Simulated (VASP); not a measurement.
# Tl2Te (Cmmm) in VASP: notebook, part 2 of 2

VASP 6.6.1. Earlier steps stand in the parts before.

**6. Single point, PBE0**

Contents of POSCAR:

```
Tl2Te
1.0
    3.2495418200     -3.2568881000      0.0000000000
    3.2495418200      3.2568881000      0.0000000000
    0.0000000000      0.0000000000      5.1359339700
Tl Te
2 1
Direct
    0.2263079800      0.7736920200      0.5000000000
    0.7736920200      0.2263079800      0.5000000000
    0.0000000000      0.0000000000      0.0000000000
```

Contents of INCAR.step1:

```
PREC = Accurate
ENCUT = 520
EDIFF = 1E-5
ISMEAR = 0
SIGMA = 0.05
LREAL = F
LASPH = T
NELM = 80
ALGO = Normal
ISIF = 2
LWAVE = T
LCHARG = F
GGA = PE
NBANDS = 23
```

Contents of INCAR.step2:

```
PREC = Accurate
ENCUT = 520
EDIFF = 1E-7
ISMEAR = 0
SIGMA = 0.05
LREAL = F
LASPH = T
NELM = 80
ALGO = Normal
ISIF = 2
LWAVE = F
LCHARG = F
GGA = PE
LHFCALC = T
AEXX = 0.25
PRECFOCK = Normal
ISTART = 1
NBANDS = 23
```

Contents of KPOINTS:

```
Automatic mesh
0
Gamma
  3 3 3
```

Potentials or basis: VASP PAW PBE potentials, release 64 (Tl_d, Te).

On the command line:

```console
cat potpaw_PBE.64/Tl_d/POTCAR potpaw_PBE.64/Te/POTCAR > POTCAR
cp INCAR.step1 INCAR
mpirun -np 1 vasp_std > vasp.out
cp INCAR.step2 INCAR
mpirun -np 1 vasp_std > vasp.out
```

OUTCAR:

```text
PREC = Accurate
   ENCUT = 520
   EDIFF = 1E-7
   ISMEAR = 0
   LREAL = F
   LASPH = T
   NELM = 80
   ISIF = 2
   GGA = PE
   LHFCALC = T
   AEXX = 0.25
   PRECFOCK = Normal
   ISTART = 1

 ion  position               nearest neighbor table
   1  0.226  0.774  0.500-   2 2.95   3 2.96   3 2.96   2 3.26   2 3.26   2 3.57
   2  0.774  0.226  0.500-   1 2.95   3 2.96   3 2.96   1 3.26   1 3.26   1 3.57
   3  0.000  0.000  0.000-   1 2.96   2 2.96   1 2.96   2 2.96

  LATTYP: Found a base centered orthorhombic cell.
 ALAT       =     6.4990836400
 B/A-ratio  =     1.0022607126
 C/A-ratio  =     0.7902550966

  Lattice vectors:

 A1 = (   3.2495418200,  -3.2568881000,   0.0000000000)
 A2 = (   3.2495418200,   3.2568881000,   0.0000000000)
 A3 = (   0.0000000000,   0.0000000000,   5.1359339700)

Analysis of symmetry for initial positions (statically):
=====================================================================
 Subroutine PRICEL returns:
 Original cell was already a primitive cell.

 Routine SETGRP: Setting up the symmetry group for a
 base centered orthorhombic supercell.

 Subroutine GETGRP returns: Found  8 space group operations
 (whereof  8 operations were pure point group operations)
 out of a pool of  8 trial point group operations.

The static configuration has the point symmetry D_2h.

Analysis of symmetry for dynamics (positions and initial velocities):
=====================================================================
 Subroutine PRICEL returns:
 Original cell was already a primitive cell.

 Routine SETGRP: Setting up the symmetry group for a
 base centered orthorhombic supercell.

 Subroutine GETGRP returns: Found  8 space group operations
 (whereof  8 operations were pure point group operations)
 out of a pool of  8 trial point group operations.

The dynamic configuration has the point symmetry D_2h.

 Subroutine INISYM returns: Found  8 space group operations
 (whereof  8 operations are pure point group operations),
 and found     1 'primitive' translations

----------------------------------------------------------------------------------------

                                     Primitive cell

  volume of cell :     108.7112

  direct lattice vectors                    reciprocal lattice vectors
     3.249541820 -3.256888100  0.000000000     0.153867846 -0.153520780  0.000000000
     3.249541820  3.256888100  0.000000000     0.153867846  0.153520780  0.000000000
     0.000000000  0.000000000  5.135933970     0.000000000  0.000000000  0.194706553

  length of vectors
     4.600743650  4.600743650  5.135933970     0.217356720  0.217356720  0.194706553

  position of ions in fractional coordinates (direct lattice)
     0.226307980  0.773692020  0.500000000
     0.773692020  0.226307980  0.500000000
     0.000000000  0.000000000  0.000000000

  ion indices of the primitive-cell ions
   primitive index   ion index
                 1           1
                 2           2
                 3           3
[... 26 lines left out ...]

 Following reciprocal coordinates:
            Coordinates               Weight
  0.000000  0.000000  0.000000      1.000000
  0.333333  0.000000  0.000000      4.000000
  0.333333  0.333333  0.000000      2.000000
 -0.333333  0.333333  0.000000      2.000000
  0.000000  0.000000  0.333333      2.000000
  0.333333  0.000000  0.333333      8.000000
  0.333333  0.333333  0.333333      4.000000
 -0.333333  0.333333  0.333333      4.000000
   k-points           NKPTS =      8   k-points in BZ     NKDIM =     27   number of bands    NBANDS=     23
   number of dos      NEDOS =    301   number of ions     NIONS =      3
   total plane-waves  NPLWV =  51840
   dimension x,y,z NGX =    36 NGY =   36 NGZ =   40
   dimension x,y,z NGXF=    72 NGYF=   72 NGZF=   80
   ions per type =               2   1
   NGX,Y,Z   is equivalent  to a cutoff of  13.01, 13.01, 12.95 a.u.
   NGXF,Y,Z  is equivalent  to a cutoff of  26.02, 26.02, 25.90 a.u.
 SYSTEM =  unknown system
   PREC   = accura    normal or accurate (medium, high low for compatibility)
   ISTART =      1    job   : 0-new  1-cont  2-samecut
   ICHARG =      0    charge: 1-file 2-atom 10-const
   ISPIN  =      1    spin polarized calculation?
   LNONCOLLINEAR =      F non collinear calculations
   LSORBIT =      F    spin-orbit coupling
   LASPH  =      T    aspherical Exc in radial PAW
   ENCUT  =  520.0 eV  38.22 Ry    6.18 a.u.   8.55  8.55  9.55*2*pi/ulx,y,z
   NELM   =     80;   NELMIN=  2; NELMDL=  0     # of ELM steps
   EDIFF  = 0.1E-06   stopping-criterion for ELM
   LREAL  =      F    real-space projection
   EDIFFG = 0.1E-05   stopping-criterion for IOM
   NSW    =      0    number of steps for IOM
   IBRION =     -1    ionic relax: 0-MD 1-quasi-New 2-CG
   NFREE  =      0    steps in history (QN), initial steepest desc. (CG)
   ISIF   =      2    stress and relaxation
   ISYM   =      3    0-nonsym 1-usesym 2-fastsym
   POTIM  = 0.5000    time-step for ionic-motion
   TEBEG  =    0.0;   TEEND  =   0.0 temperature during run
   PSTRESS=    0.0 pullay stress
   NELECT =      32.0000    total number of electrons
   NUPDOWN=      -1.0000    fix difference up-down
   EMIN   =  10.00;   EMAX   =-10.00  energy-range for DOS
   EFERMI =   0.00;   METHOD = LEGACY
   ISMEAR =     0;   SIGMA  =   0.05  broadening in eV -4-tet -1-fermi 0-gaus
   EFERMI_NEDOS =   21; number of points for ismear=-14 and -15
   IALGO  =     38    algorithm
   IMIX   =      1    mixing-type and parameters
     AMIX     =   0.40;   BMIX     =  1.00
     AMIX_MAG =   1.60;   BMIX_MAG =  1.00
  volume/ion in A,a.u.               =      36.24       244.54
  Fermi-wavevector in a.u.,A,eV,Ry     =   1.089014  2.057938 16.135842  1.185951
  Thomas-Fermi vector in A             =   2.225208
   LORBIT       =      0    0 simple, 1 ext, 2 COOP (PROOUT), +10 PAW based schemes
   GGA     = PE    functional components
   LHFCALC =     T    Hartree Fock is set to
   PRECFOCK=normal    Normal, Fast or Accurate (Low or Medium for compatibility)
   ENCUT4O =  -1.0   cutoff for four orbital integrals eV
   NKREDX  =     1    reduce k-point grid by
   NKREDY  =     1    reduce k-point grid by
   NKREDZ  =     1    reduce k-point grid by
   AEXX    =    0.2500 exact exchange contribution
   HFSCREEN=    0.0000 screening length (either q_TF or 0.3 A-1)
   HFSCREENC=   0.0000 screening length for correlation (either q_TF or 0.3 A-1)
   ENCUTFOCK=  -1.0 apply spherical cutoff to Coloumb kernel
   IVDW    =     0    specifies the selected vdW correction
   LEPSILON=     F    determine dielectric tensor
   LRPA    =     F    only Hartree local field effects (RPA)
 non-spin polarized calculation
 Gauss-broadening in eV      SIGMA  =   0.05
  energy-cutoff  :      520.00
  volume of cell :      108.71
 maximum number of plane-waves:      2939
 NGX is ok and might be reduce to    36
  NGX = 28; NGY = 28; NGZ = 30

 number of electron      31.9999997 magnetization

 Free energy of the ion-electron system (eV)
  ---------------------------------------------------
  ext. energy  EPLUGINS =         0.00000000
  ---------------------------------------------------
  free energy    TOTEN  =        -9.69931724 eV

  energy without entropy =       -9.69598832  energy(sigma->0) =       -9.69765278

 E-fermi :   4.1498     XC(G=0):  -6.9022

 val. band max:        3.3975074008   @ k =  -0.3333   0.3333   0.3333
 cond. band min:       4.1736576731   @ k =   0.3333   0.0000   0.0000
 fundamental gap:      0.7761502724
 Fermi energy:         4.1498108593

 k-point     1 :       0.0000    0.0000    0.0000
  band No.  band energies     occupation
      1     -10.1124      2.00000
      2      -9.8449      2.00000
      3      -9.7186      2.00000
      4      -9.6351      2.00000
      5      -9.3725      2.00000
      6      -9.1648      2.00000
[... 197 lines left out ...]
     22      12.4642      0.00000
     23      13.0039      0.00000

------------------------ aborting loop because EDIFF is reached ----------------------------------------

  FORCE on cell =-STRESS in cart. coord.  units (eV):
  Direction    XX          YY          ZZ          XY          YZ          ZX
  --------------------------------------------------------------------------------------
  -------------------------------------------------------------------------------------
  Total        0.2116555      5.7762034      1.9678880     -0.0000000      0.0000000      0.0000000
  in kB        3.1193616     85.1292214     29.0025758     -0.0000000      0.0000000      0.0000000
  external PRESSURE =      39.0837196 kB  Pullay stress =       0.0000000 kB

 VOLUME and BASIS-vectors are now :
 -----------------------------------------------------------------------------
  energy-cutoff  :      520.00
  volume of cell :      108.71
      direct lattice vectors                 reciprocal lattice vectors
     3.249541820 -3.256888100  0.000000000     0.153867846 -0.153520780  0.000000000
     3.249541820  3.256888100  0.000000000     0.153867846  0.153520780  0.000000000
     0.000000000  0.000000000  5.135933970     0.000000000  0.000000000  0.194706553

 POSITION                                       TOTAL-FORCE (eV/Angst)
 -----------------------------------------------------------------------------------
      3.24954      1.78277      2.56797         0.000000     -2.012959      0.000000
      3.24954     -1.78277      2.56797         0.000000      2.012959      0.000000
      0.00000      0.00000      0.00000         0.000000      0.000000      0.000000
 -----------------------------------------------------------------------------------
    total drift:                               -0.000000     -0.000000     -0.000000

  FREE ENERGIE OF THE ION-ELECTRON SYSTEM (eV)
  ---------------------------------------------------
  free  energy   TOTEN  =        -9.6993172410 eV

  energy  without entropy=       -9.6959883229  energy(sigma->0) =       -9.69765278
```

OSZICAR.step1:

```text
N       E                     dE             d eps       ncg     rms          rms(c)
DAV:   1     0.156078790302E+03    0.15608E+03   -0.15245E+04   376   0.121E+03
DAV:   2    -0.260513999431E+01   -0.15868E+03   -0.15245E+03   424   0.256E+02
DAV:   3    -0.719900154659E+01   -0.45939E+01   -0.45226E+01   445   0.368E+01
DAV:   4    -0.726619322515E+01   -0.67192E-01   -0.67166E-01   427   0.452E+00
DAV:   5    -0.726751927665E+01   -0.13261E-02   -0.13260E-02   459   0.655E-01    0.707E+00
DAV:   6    -0.709126361132E+01    0.17626E+00   -0.21781E-01   396   0.397E+00    0.446E+00
DAV:   7    -0.708570758090E+01    0.55560E-02   -0.14251E-01   424   0.230E+00    0.148E+00
DAV:   8    -0.708493218440E+01    0.77540E-03   -0.18414E-02   375   0.103E+00    0.311E-01
DAV:   9    -0.708499719595E+01   -0.65012E-04   -0.13923E-03   445   0.219E-01    0.150E-01
DAV:  10    -0.708514930700E+01   -0.15211E-03   -0.29077E-04   375   0.103E-01    0.429E-02
DAV:  11    -0.708519190853E+01   -0.42602E-04   -0.74248E-05   396   0.649E-02    0.148E-02
DAV:  12    -0.708519445943E+01   -0.25509E-05   -0.58733E-06   318   0.153E-02
   1 F= -.70851945E+01 E0= -.70835300E+01  d E =-.332892E-02
```

Run time: 15 min. Hardware: 1 thread of Intel Xeon 6975P-C (Granite Rapids), shared host; peak memory 0.25 GiB.

What came out:

```
Free energy            : -9.6993 eV
Pressure               : 3.9 GPa
Largest force          : 2.013 eV/Å
Band gap on the k mesh : zero (bands 16 and 17 overlap by 1.66 eV)
```

Forces in eV/Å, atoms in the order of the input:
```
Tl   0.000 -2.013  0.000
Tl   0.000  2.013  0.000
Te   0.000  0.000  0.000
```

Levels at points of the mesh, in eV from the Fermi level:
| k point | band 13 | band 14 | band 15 | band 16 | band 17 | band 18 | band 19 | band 20 |
| --- | --- | --- | --- | --- | --- | --- | --- | --- |
| (0.00, 0.00, 0.00) | -4.43 | -4.23 | -1.60 | 0.91 | 1.14 | 1.79 | 5.02 | 6.43 |

Caveat: the k points lie up to 0.46 Å⁻¹ apart, too coarse for converged energies and pressures of a metal; the PAW data sets were made with another functional, which shifts forces and pressure a little; spin-orbit coupling is left out, which moves the levels of the heavy elements.

**7. Summary**

```csv
level,k mesh,smearing,grid for exact exchange (PRECFOCK),share of exact exchange,gap on the mesh (eV),pressure (GPa),largest force (eV/Å)
r2SCAN,5 × 5 × 5,gaussian 0.05 eV,-,-,none,4.2,1.91
r2SCAN,5 × 5 × 5,gaussian 0.025 eV,-,-,none,4.2,1.91
r2SCAN,5 × 5 × 5,gaussian 0.01 eV,-,-,none,4.2,1.90
r2SCAN,5 × 5 × 5,gaussian 0.005 eV,-,-,none,4.2,1.90
PBE0,3 × 3 × 3,gaussian 0.05 eV,Normal,0.25,none,3.9,2.01
```

Alike in all rows: task single point; potentials or basis VASP PAW PBE potentials, release 64 (Tl_d, Te); no spin polarisation; cell as given; cutoff (eV) 520.

Caveats: some runs use coarse meshes; the PAW data sets were made with another functional, which shifts forces and pressure a little; spin-orbit coupling is left out, which moves the levels of the heavy elements; the cell stands under pressure (at least some runs).

Absolute energies hang on the potentials; compare differences alone.
